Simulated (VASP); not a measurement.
# Si₂H₃Cl₃: harmonic vibrations of a molecule

Si₂H₃Cl₃, molecule in box, 8 atoms in the cell. PBE, harmonic vibrations; PAW potentials Cl, Si, H (PBE set).

## Input

INCAR.step1:
```
PREC = Accurate
ENCUT = 300
EDIFF = 1E-8
ISMEAR = 0
SIGMA = 0.01
ISYM = 0
LREAL = F
LASPH = T
NELM = 100
ALGO = Normal
LWAVE = F
LCHARG = F
IBRION = 2
NSW = 60
ISIF = 2
EDIFFG = -0.002
POTIM = 0.5
```

INCAR.step2:
```
PREC = Accurate
ENCUT = 300
EDIFF = 1E-8
ISMEAR = 0
SIGMA = 0.01
ISYM = 0
LREAL = F
LASPH = T
NELM = 100
ALGO = Normal
LWAVE = F
LCHARG = F
IBRION = 5
NFREE = 2
POTIM = 0.015
NSW = 1
```

KPOINTS:
```
k-points
0
Gamma
  1 1 1
```

POSCAR.step1:
```
Si2H3Cl3
1.0
   12.0000000000      0.0000000000      0.0000000000
    0.0000000000     13.0000000000      0.0000000000
    0.0000000000      0.0000000000     15.0000000000
Cl Si H
3 2 3
Direct
    0.4671708300      0.5188961500      0.6753800000
    0.3834708300      0.3574423100      0.4448733300
    0.5601208300      0.5061269200      0.3291533300
    0.4975375000      0.5798500000      0.5512266700
    0.5257791700      0.4438346200      0.4518000000
    0.5982375000      0.6457884600      0.5564133300
    0.3998291700      0.6415730800      0.5230400000
    0.6186958300      0.3742500000      0.4756466700
```

Commands (each step's output is kept before the next begins):
```
cat potpaw_PBE.64/Cl/POTCAR potpaw_PBE.64/Si/POTCAR potpaw_PBE.64/H/POTCAR > POTCAR
cp INCAR.step1 INCAR
cp POSCAR.step1 POSCAR
mpirun -np 4 vasp_gam > vasp.out
cp CONTCAR POSCAR
cp INCAR.step2 INCAR
mpirun -np 4 vasp_gam > vasp.out
```

## Result

- Vibrations (cm⁻¹; a negative value is imaginary): 2198, 2192, 2178, 896, 804, 754, 710, 659, 552, 532, 503, 469, 384, 190, 141, 130, 60, 33
- Zero-point energy (eV): 0.830
- Translations and rotations, which should read zero (cm⁻¹): -14, -10, -4, 0, 2, 6
- Vibrational entropy at 298 K (meV/K): 0.992
- Displaced cells: 48
- Ionic steps, all stages: 97
- Electronic steps, all stages: 1644

VASP 6.6.1 took 2800 s on 4 cores (AMD EPYC 7R13 (Zen 3)), a shared host.
